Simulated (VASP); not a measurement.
Here is the system:

```
Zn2SSe
1.0
    3.90768     0.00000     0.00000
    0.00000     3.90768     0.00000
    0.00000     0.00000     5.50912
Zn Se S
2 1 1
Direct
  0.50000   0.00000   0.76310
  0.00000   0.50000   0.23690
  0.00000   0.00000   0.50000
  0.50000   0.50000   0.00000
```

The numbers are results of r2SCAN meta-GGA, VASP's PBE PAW potentials (set 64) (plane waves; VASP 6.6.1), not measurements. Numerical set-up: 400 eV cut-off, 6×6×5 Γ-centred mesh, tetrahedra with Blöchl corrections, potentials Zn Se S.

### Question
The job: Zn2SeS (space group P-4m2), 4 atoms, r2SCAN, static run, 400 eV, 6×6×5 Γ-centred mesh, followed in the same run by bands along high-symmetry lines (9 segments of 6 k-points). Roughly how much core time does it take on a busy server core?

### Answer
About 6 core-minutes (one run on a shared machine, a rough figure). That includes the band lines. The mesh had 30 irreducible k-points, and the run had 22 bands, up to 1546 plane waves and 22 electronic steps.

The structure comes from a computed database's Zn2SeS entry (P-4m2); how it stands against other phases isn't given here. It was relaxed first.
